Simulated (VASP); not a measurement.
Given:

```
CELL_PARAMETERS angstrom
      0.00000     1.78159     1.78159
      1.78159     0.00000     1.78159
      1.78159     1.78159     0.00000
ATOMIC_POSITIONS crystal
  C  0.00000 0.00000 0.00000
  C  0.25000 0.25000 0.25000
```

The numbers are results of r2SCAN meta-GGA, VASP's PBE PAW potentials (set 64) (plane waves; VASP 6.6.1), not measurements. Settings: 600 eV cut-off, 14×14×14 Γ-centred mesh, Gaussian smearing of 0.050 eV, potentials C.

Each row applies one change to this cell, which was relaxed at other settings and keeps the small stress of the first row; at a fixed cut-off the stress holds a Pulay part, so it need not integrate to ΔE exactly. Stress is in GPa, positive when the cell is compressed; gaps are those on the k-mesh, and 0.00 means metallic.

```
change                      ΔE (meV/atom)     σxx     σyy     σzz  largest shear component, with its sign (GPa)  largest force (eV/Å)  gap (eV)
--------------------------  -------------  ------  ------  ------  --------------------------------------------  --------------------  --------
none                                  0.0   -0.76   -0.76   -0.76                                          0.00                 0.000      4.33
isotropic strain of +0.5 %            1.7   -7.29   -7.29   -7.29                                          0.00                 0.000      4.29
isotropic strain of -0.5 %            1.8    6.18    6.18    6.18                                          0.00                 0.000      4.36
isotropic strain of +1.0 %              …       …       …       …                                             …                     …         …
isotropic strain of -1.0 %            7.4   13.55   13.55   13.55                                          0.00                 0.000      4.40
isotropic strain of +1.5 %           15.4  -19.22  -19.22  -19.22                                          0.00                 0.000      4.23
isotropic strain of -1.5 %              …       …       …       …                                             …                     …         …
isotropic strain of +2.0 %           27.1  -24.64  -24.64  -24.64                                          0.00                 0.000      4.19
isotropic strain of -2.0 %           30.4   29.65   29.65   29.65                                          0.00                 0.000      4.47
isotropic strain of +2.5 %           41.8  -29.73  -29.73  -29.73                                          0.00                 0.000      4.16
isotropic strain of -2.5 %           48.1   38.42   38.42   38.42                                          0.00                 0.000      4.51
isotropic strain of +3.0 %           59.4  -34.50  -34.50  -34.50                                          0.00                 0.000      4.13
isotropic strain of -3.0 %           70.2   47.72   47.72   47.72                                          0.00                 0.000      4.54
```

Task: Fill in the missing entries.

Result: 
- isotropic strain of +1.0 %, ΔE (meV/atom): 6.9
- isotropic strain of +1.0 %, σxx: -13.44
- isotropic strain of +1.0 %, σyy: -13.44
- isotropic strain of +1.0 %, σzz: -13.44
- isotropic strain of +1.0 %, largest shear component, with its sign (GPa): 0.00
- isotropic strain of +1.0 %, largest force (eV/Å): 0.000
- isotropic strain of +1.0 %, gap (eV): 4.26
- isotropic strain of -1.5 %, ΔE (meV/atom): 16.9
- isotropic strain of -1.5 %, σxx: 21.37
- isotropic strain of -1.5 %, σyy: 21.37
- isotropic strain of -1.5 %, σzz: 21.37
- isotropic strain of -1.5 %, largest shear component, with its sign (GPa): 0.00
- isotropic strain of -1.5 %, largest force (eV/Å): 0.000
- isotropic strain of -1.5 %, gap (eV): 4.43

Failed runs are left out, and for metals the shear rows, which the mesh's noise covers.

The compound is C in the diamond structure.
